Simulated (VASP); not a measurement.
Data:

```xyz
3
Lattice="-1.6074 1.6074 3.9010 1.6074 -1.6074 3.9010 1.6074 1.6074 -3.9010" Properties=species:S:1:pos:R:3 pbc="T T T"
Si     0.0145    -0.0118     2.6077
Si    -0.0231     0.0144     5.1626
W      0.0086    -0.0026     0.0318
```

Method: PBE GGA, VASP's PBE PAW potentials (set 64) (plane waves; VASP). Numerical set-up: EDIFF = 1E-03, 300 eV cut-off, 10×10×10 Γ-centred mesh shifted by (0.5, 0.5, 0.5), Gaussian smearing of 0.27 eV, potentials Si W_sv.

Task: The ions are relaxed. What does this cell relax into?

Result: 
```xyz
3
Lattice="-1.6074 1.6074 3.9010 1.6074 -1.6074 3.9010 1.6074 1.6074 -3.9010" Properties=species:S:1:pos:R:3 pbc="T T T"
Si     0.0004    -0.0002     2.6062
Si    -0.0001     0.0002     5.1953
W      3.2144     0.0000     0.0005
```
Space group I4/mmm (139), at a tolerance of 0.03 Å.

Task: How much energy does the relaxation gain?

Result: The energy (σ→0) changes by -9.9 meV/atom, in 5 ionic steps.

The structure comes from a computed database's Si2W entry; how it stands against other phases isn't given here. In the starting cell atoms are displaced from their ideal sites. This run relaxes the ions in a fixed cell. The run is one of a series of settings (EDIFF = 1E-03, EDIFFG = -0.03, IBRION = 2, NSW = 50 against the base run), some of them coarse on purpose.
